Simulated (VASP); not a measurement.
Calculation: optB88-vdW, VASP's PBE PAW potentials (set 64) (plane waves; VASP).

The input files of a VASP run:

### KPOINTS
```
Automatic mesh
0
Gamma
12 12 1
0 0 0
```

POSCAR:
```
PbI2 monolayer
1
    4.5815994634    -0.0000000000    -0.0000000000
   -2.2907997316     3.9677816862     0.0000000000
    0.0000000000     0.0000000000    20.1041710297
I Pb
2 1
Direct
  0.6666670000   0.3333330000   0.4048747089
  0.3333330000   0.6666670000   0.5951252911
  0.0000000000   0.0000000000   0.5000000000
```

### INCAR
```
SYSTEM = PbI2 monolayer
PREC = Normal; ENCUT = 400; LREAL = .False.
LASPH = .True.
EDIFF = 1E-6; NELM = 100; NELMIN = 4
ALGO = Normal; LMAXMIX = 4
ISMEAR = 0; SIGMA = 0.05
GGA = BO; LUSE_VDW = .True.; AGGAC = 0.0
PARAM1 = 0.1833333333; PARAM2 = 0.22
LWAVE = .False.; LCHARG = .False.; LORBIT = 11
LVHAR = .True.
```

POTCAR, in this order: I Pb_d (PBE.64 set). Program: vasp_std. Read from the step before: WAVECAR.

What will the output report for the number of irreducible k-points (NKPTS), largest plane-wave count, number of space-group operations, FFT grid (NGX, NGY, NGZ)?

number of irreducible k-points (NKPTS): 19
largest plane-wave count: 6679
number of space-group operations: 12
FFT grid (NGX, NGY, NGZ): 24 × 24 × 98

The cell is a sheet with vacuum, built from PbI2 (1T layered).
